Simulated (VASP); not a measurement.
# AsPb (Pm-3m) in VASP: reference runs

Aim: a first look at AsPb with PBE, on the cell as given and on a disturbed one.

Everything below comes from runs of VASP 6.6.1. Logs are shortened: lines on timing, memory, paths and dates and some standing lists are left out, and cuts for length are marked.

### Step 1. The crystal as given

It takes space group Pm-3m (No. 221, cubic). Conventional cell: a = 3.714 Å, b = 3.714 Å, c = 3.714 Å, α = 90.00°, β = 90.00°, γ = 90.00°. Around As (site symmetry m-3m) lie 8 Pb at 3.22 Å. Pb (site symmetry m-3m) has 8 As at 3.22 Å as nearest neighbours.

The cell was built by a generator and needn't be a form met in nature.

### Step 2. Single point, PBE

The input, INCAR:

```
SYSTEM = AsPb
  ALGO = Normal
  EDIFF = 1E-7
  ENCUT = 520
  GGA = PE
  ISIF = 2
  ISMEAR = -1
  LASPH = .TRUE.
  LCHARG = .TRUE.
  LELF = .TRUE.
  LREAL = .FALSE.
  LVHAR = .TRUE.
  LWAVE = .FALSE.
  NBANDS = 16
  NELM = 60
  PREC = Accurate
  SIGMA = 0.05
```

The input, KPOINTS:

```
k-points
0
G
  7 7 7
  0 0 0
```

The input, POSCAR:

```
AsPb
1.0
    3.7137600000      0.0000000000      0.0000000000
    0.0000000000      3.7137600000      0.0000000000
    0.0000000000      0.0000000000      3.7137600000
As Pb
1 1
Direct
    0.5000000000      0.5000000000      0.5000000000
    0.0000000000      0.0000000000      0.0000000000
```

Potentials or basis: VASP PAW PBE potentials, release 64 (As, Pb_d).

Run with:

```
$ cat potpaw_PBE.64/As/POTCAR potpaw_PBE.64/Pb_d/POTCAR > POTCAR
$ mpirun -np 1 vasp_std > vasp.out
```

OUTCAR:

```text
SYSTEM = AsPb
   EDIFF = 1E-7
   ENCUT = 520
   GGA = PE
   ISIF = 2
   ISMEAR = -1
   LASPH = .TRUE.
   LREAL = .FALSE.
   NELM = 60
   PREC = Accurate

 ion  position               nearest neighbor table
   1  0.500  0.500  0.500-   2 3.22   2 3.22   2 3.22   2 3.22   2 3.22   2 3.22   2 3.22   2 3.22

   2  0.000  0.000  0.000-   1 3.22   1 3.22   1 3.22   1 3.22   1 3.22   1 3.22   1 3.22   1 3.22

  LATTYP: Found a simple cubic cell.
 ALAT       =     3.7137600000

  Lattice vectors:

 A1 = (   3.7137600000,   0.0000000000,   0.0000000000)
 A2 = (   0.0000000000,   3.7137600000,   0.0000000000)
 A3 = (   0.0000000000,   0.0000000000,   3.7137600000)

Analysis of symmetry for initial positions (statically):
=====================================================================
 Subroutine PRICEL returns:
 Original cell was already a primitive cell.

 Routine SETGRP: Setting up the symmetry group for a
 simple cubic supercell.

 Subroutine GETGRP returns: Found 48 space group operations
 (whereof 48 operations were pure point group operations)
 out of a pool of 48 trial point group operations.

The static configuration has the point symmetry O_h .

Analysis of symmetry for dynamics (positions and initial velocities):
=====================================================================
 Subroutine PRICEL returns:
 Original cell was already a primitive cell.

 Routine SETGRP: Setting up the symmetry group for a
 simple cubic supercell.

 Subroutine GETGRP returns: Found 48 space group operations
 (whereof 48 operations were pure point group operations)
 out of a pool of 48 trial point group operations.

The dynamic configuration has the point symmetry O_h .

 Subroutine INISYM returns: Found 48 space group operations
 (whereof 48 operations are pure point group operations),
 and found     1 'primitive' translations

----------------------------------------------------------------------------------------

                                     Primitive cell

  volume of cell :      51.2202

  direct lattice vectors                    reciprocal lattice vectors
     3.713760000  0.000000000  0.000000000     0.269268881  0.000000000  0.000000000
     0.000000000  3.713760000  0.000000000     0.000000000  0.269268881  0.000000000
     0.000000000  0.000000000  3.713760000     0.000000000  0.000000000  0.269268881

  length of vectors
     3.713760000  3.713760000  3.713760000     0.269268881  0.269268881  0.269268881

  position of ions in fractional coordinates (direct lattice)
     0.500000000  0.500000000  0.500000000
     0.000000000  0.000000000  0.000000000

  ion indices of the primitive-cell ions
   primitive index   ion index
                 1           1
                 2           2

----------------------------------------------------------------------------------------

 KPOINTS: k-points

Automatic generation of k-mesh.
 Grid dimensions read from file:
 generate k-points for:    7    7    7

 Generating k-lattice:

  Cartesian coordinates                     Fractional coordinates (reciprocal lattice)
     0.038466983  0.000000000  0.000000000     0.142857143  0.000000000  0.000000000
     0.000000000  0.038466983  0.000000000     0.000000000  0.142857143  0.000000000
     0.000000000  0.000000000  0.038466983     0.000000000  0.000000000  0.142857143

  Length of vectors
     0.038466983  0.038466983  0.038466983

  Shift w.r.t. Gamma in fractional coordinates (k-lattice)
     0.000000000  0.000000000  0.000000000

 Subroutine IBZKPT returns following result:
 ===========================================

 Found     20 irreducible k-points:

 Following reciprocal coordinates:
            Coordinates               Weight
  0.000000  0.000000  0.000000      1.000000
  0.142857  0.000000  0.000000      6.000000
  0.285714  0.000000  0.000000      6.000000
  0.428571  0.000000  0.000000      6.000000
  0.142857  0.142857  0.000000     12.000000
  0.285714  0.142857  0.000000     24.000000
[... 12 lines left out ...]
  0.428571  0.428571  0.285714     24.000000
  0.428571  0.428571  0.428571      8.000000
   k-points           NKPTS =     20   k-points in BZ     NKDIM =     20   number of bands    NBANDS=     16
   number of dos      NEDOS =    301   number of ions     NIONS =      2
   total plane-waves  NPLWV =  21952
   dimension x,y,z NGX =    28 NGY =   28 NGZ =   28
   dimension x,y,z NGXF=    56 NGYF=   56 NGZF=   56
   ions per type =               1   1
   NGX,Y,Z   is equivalent  to a cutoff of  12.53, 12.53, 12.53 a.u.
   NGXF,Y,Z  is equivalent  to a cutoff of  25.07, 25.07, 25.07 a.u.
 SYSTEM =  AsPb
   PREC   = accura    normal or accurate (medium, high low for compatibility)
   ISTART =      0    job   : 0-new  1-cont  2-samecut
   ICHARG =      2    charge: 1-file 2-atom 10-const
   ISPIN  =      1    spin polarized calculation?
   LNONCOLLINEAR =      F non collinear calculations
   LSORBIT =      F    spin-orbit coupling
   LASPH  =      T    aspherical Exc in radial PAW
   ENCUT  =  520.0 eV  38.22 Ry    6.18 a.u.   6.91  6.91  6.91*2*pi/ulx,y,z
   NELM   =     60;   NELMIN=  2; NELMDL= -5     # of ELM steps
   EDIFF  = 0.1E-06   stopping-criterion for ELM
   LREAL  =      F    real-space projection
   EDIFFG = 0.1E-05   stopping-criterion for IOM
   NSW    =      0    number of steps for IOM
   IBRION =     -1    ionic relax: 0-MD 1-quasi-New 2-CG
   NFREE  =      0    steps in history (QN), initial steepest desc. (CG)
   ISIF   =      2    stress and relaxation
   ISYM   =      2    0-nonsym 1-usesym 2-fastsym
   POTIM  = 0.5000    time-step for ionic-motion
   TEBEG  =    0.0;   TEEND  =   0.0 temperature during run
   PSTRESS=    0.0 pullay stress
   NELECT =      19.0000    total number of electrons
   NUPDOWN=      -1.0000    fix difference up-down
   EMIN   =  10.00;   EMAX   =-10.00  energy-range for DOS
   EFERMI =   0.00;   METHOD = LEGACY
   ISMEAR =    -1;   SIGMA  =   0.05  broadening in eV -4-tet -1-fermi 0-gaus
   EFERMI_NEDOS =   21; number of points for ismear=-14 and -15
   IALGO  =     38    algorithm
   IMIX   =      4    mixing-type and parameters
     AMIX     =   0.40;   BMIX     =  1.00
     AMIX_MAG =   1.60;   BMIX_MAG =  1.00
  volume/ion in A,a.u.               =      25.61       172.83
  Fermi-wavevector in a.u.,A,eV,Ry     =   1.176284  2.222854 18.825621  1.383644
  Thomas-Fermi vector in A             =   2.312650
   LORBIT       =      0    0 simple, 1 ext, 2 COOP (PROOUT), +10 PAW based schemes
   GGA     = PE    functional components
   LHFCALC =     F    Hartree Fock is set to
   AEXX    =    0.0000 exact exchange contribution
   IVDW    =     0    specifies the selected vdW correction
   LEPSILON=     F    determine dielectric tensor
   LRPA    =     F    only Hartree local field effects (RPA)
 non-spin polarized calculation
  energy-cutoff  :      520.00
  volume of cell :       51.22
 maximum number of plane-waves:      1394
 NGX is ok and might be reduce to    28
   NGX = 13   NGY = 13   NGZ = 13

 number of electron      19.0000003 magnetization

 Free energy of the ion-electron system (eV)
  ---------------------------------------------------
  ext. energy  EPLUGINS =         0.00000000
  ---------------------------------------------------
  free energy    TOTEN  =        -7.84258755 eV

  energy without entropy =       -7.83097978  energy(sigma->0) =       -7.83678367

 E-fermi :   6.1521     XC(G=0): -10.2454

 val. band max:        6.1399982011   @ k =   0.2857   0.1429   0.0000
 cond. band min:       6.1744453125   @ k =   0.4286   0.0000   0.0000
 fundamental gap:      0.0344471114
 Fermi energy:         6.1520633369

 k-point     1 :       0.0000    0.0000    0.0000
  band No.  band energies     occupation
      1     -10.6804      2.00000
      2     -10.6804      2.00000
      3     -10.5110      2.00000
      4     -10.5110      2.00000
      5     -10.5110      2.00000
      6      -6.4473      2.00000
[... 8 lines left out ...]
     15      13.2568      0.00000
     16      18.9177      0.00000

 k-point     2 :       0.1429    0.0000    0.0000
  band No.  band energies     occupation
      1     -10.6786      2.00000
      2     -10.6537      2.00000
      3     -10.5214      2.00000
      4     -10.5214      2.00000
      5     -10.5101      2.00000
      6      -6.2409      2.00000
[... 8 lines left out ...]
     15      12.7517      0.00000
     16      17.9085      0.00000

 k-point     3 :       0.2857    0.0000    0.0000
  band No.  band energies     occupation
      1     -10.6747      2.00000
      2     -10.5944      2.00000
      3     -10.5446      2.00000
      4     -10.5446      2.00000
      5     -10.5081      2.00000
      6      -5.6389      2.00000
[... 8 lines left out ...]
     15      15.2148      0.00000
     16      15.9587      0.00000

 k-point     4 :       0.4286    0.0000    0.0000
  band No.  band energies     occupation
      1     -10.6716      2.00000
      2     -10.5630      2.00000
      3     -10.5630      2.00000
      4     -10.5472      2.00000
      5     -10.5065      2.00000
      6      -4.7791      2.00000
[... 8 lines left out ...]
     15      14.6090      0.00000
     16      18.6940      0.00000
[... 248 lines left out ...]
 k-point    18 :       0.4286    0.2857    0.2857
  band No.  band energies     occupation
      1     -10.6169      2.00000
      2     -10.6014      2.00000
      3     -10.5768      2.00000
      4     -10.5352      2.00000
      5     -10.4851      2.00000
      6      -3.6260      2.00000
[... 8 lines left out ...]
     15      17.0079      0.00000
     16      17.7148      0.00000

 k-point    19 :       0.4286    0.4286    0.2857
  band No.  band energies     occupation
      1     -10.6380      2.00000
      2     -10.5997      2.00000
      3     -10.5981      2.00000
      4     -10.5091      2.00000
      5     -10.4561      2.00000
      6      -3.2832      2.00000
[... 8 lines left out ...]
     15      18.8246      0.00000
     16      19.1539      0.00000

 k-point    20 :       0.4286    0.4286    0.4286
  band No.  band energies     occupation
      1     -10.6275      2.00000
      2     -10.6231      2.00000
      3     -10.6231      2.00000
      4     -10.4549      2.00000
      5     -10.4549      2.00000
      6      -3.0798      2.00000
[... 8 lines left out ...]
     15      20.4818      0.00000
     16      20.4818      0.00000

------------------------ aborting loop because EDIFF is reached ----------------------------------------

  FORCE on cell =-STRESS in cart. coord.  units (eV):
  Direction    XX          YY          ZZ          XY          YZ          ZX
  --------------------------------------------------------------------------------------
  -------------------------------------------------------------------------------------
  Total        0.1083496      0.1083496      0.1083496      0.0000000     -0.0000000      0.0000000
  in kB        3.3891936      3.3891936      3.3891936      0.0000000     -0.0000000      0.0000000
  external PRESSURE =       3.3891936 kB  Pullay stress =       0.0000000 kB

 VOLUME and BASIS-vectors are now :
 -----------------------------------------------------------------------------
  energy-cutoff  :      520.00
  volume of cell :       51.22
      direct lattice vectors                 reciprocal lattice vectors
     3.713760000  0.000000000  0.000000000     0.269268881  0.000000000  0.000000000
     0.000000000  3.713760000  0.000000000     0.000000000  0.269268881  0.000000000
     0.000000000  0.000000000  3.713760000     0.000000000  0.000000000  0.269268881

 POSITION                                       TOTAL-FORCE (eV/Angst)
 -----------------------------------------------------------------------------------
      1.85688      1.85688      1.85688         0.000000      0.000000      0.000000
      0.00000      0.00000      0.00000         0.000000      0.000000      0.000000
 -----------------------------------------------------------------------------------
    total drift:                               -0.000000      0.000000     -0.000000

  FREE ENERGIE OF THE ION-ELECTRON SYSTEM (eV)
  ---------------------------------------------------
  free  energy   TOTEN  =        -7.8425875516 eV

  energy  without entropy=       -7.8309797839  energy(sigma->0) =       -7.83678367
```

Wall time 8.8 s (1 thread of Intel Xeon 6975P-C (Granite Rapids), shared host); peak memory 0.15 GiB.

What came out:

```yaml
Free_energy: -7.8426 eV
Pressure: 0.3 GPa
Band_gap_on_the_k_mesh: none (metal or under the smearing width)
```

### Step 3. Single point, PBE (atoms moved at random, drawn with an rms of 0.05 Å)

The input, INCAR:

```
PREC = Accurate
ENCUT = 520
EDIFF = 1E-7
ISMEAR = -1
SIGMA = 0.05
LREAL = False
LASPH = True
NELM = 100
ALGO = Normal
ISIF = 2
LWAVE = False
LCHARG = False
GGA = PE
NBANDS = 16
```

The input, KPOINTS:

```
regular mesh
0
Gamma
  7 7 7
```

The input, POSCAR:

```
AsPb
1.0
    3.7137600000      0.0000000000      0.0000000000
    0.0000000000      3.7137600000      0.0000000000
    0.0000000000      0.0000000000      3.7137600000
As Pb
1 1
Direct
    0.4960520000      0.4945730000      0.4913000000
    0.0064550000      0.0013990000      0.0025500000
```

Potentials or basis: VASP PAW PBE potentials, release 64 (As, Pb_d).

Run with:

```
$ cat potpaw_PBE.64/As/POTCAR potpaw_PBE.64/Pb_d/POTCAR > POTCAR
$ mpirun -np 1 vasp_std > vasp.out
```

Wall time 39 s (1 thread of Intel Xeon 6975P-C (Granite Rapids), shared host); peak memory 0.27 GiB.

The run converged. Its results:

| Quantity | Value |
| --- | --- |
| Free energy | -7.8411 eV |
| Pressure | 0.4 GPa |
| Largest force | 0.048 eV/Å |
| Band gap on the k mesh | none (metal or under the smearing width) |

Forces on the atoms (eV/Å):
```
As   0.030  0.019  0.032
Pb  -0.030 -0.019 -0.032
```

Levels at points of the mesh, in eV from the Fermi level:
```
           k point  band 6  band 7  band 8  band 9  band 10  band 11  band 12  band 13  band 14  band 15
(0.00, 0.00, 0.00)  -12.60   -5.78   -1.02   -1.02    -1.02     4.76     4.77     7.12     7.13     7.13
```

Spin-orbit coupling is left out, which matters for the levels of Pb.
